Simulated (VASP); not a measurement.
Input:

```
Sn
1.0
    0.00000     3.32622     3.32622
    3.32622     0.00000     3.32622
    3.32622     3.32622     0.00000
Sn
2
Direct
  0.00000   0.00000   0.00000
  0.25000   0.25000   0.25000
```

The numbers are results of PBE GGA, VASP's PBE PAW potentials (set 64) (plane waves; VASP), not measurements. Settings: 480 eV cut-off, 10×10×10 Γ-centred mesh, first-order Methfessel-Paxton smearing of 0.10 eV, potentials Sn_d.

Stress in GPa, positive for a compressed cell; the cube axes lie along x, y and z, and the ions stay on their sites.

```tsv
strain	σxx	σyy	σzz
none	0.03	0.03	0.03
εxx = +0.5 %, εyy = +0.5 %	-0.36	-0.36	-0.24
εxx = +0.5 %, εzz = +0.5 %	-0.36	-0.23	-0.36
εxx = -2.0 %	1.13	0.61	0.61
```

Fit C11 and C12 to these rows, and predict the stress for εyy = +4.0 %.

Least squares on Δσ_i = −C11 ε_i − C12 (ε_j + ε_k) over all components shown gives C11 = 54 GPa and C12 = 28 GPa, and so σxx, σyy, σzz = -1.09, -2.13, -1.09 GPa. The run gave -0.92, -1.93, -0.92 GPa; the difference holds the non-linear terms and numerical noise.

Left out are shears, moved atoms, failed runs and, from the fit, strains over 2.5 %.

The compound is Sn in the diamond structure, grey tin, stable below 13 °C.
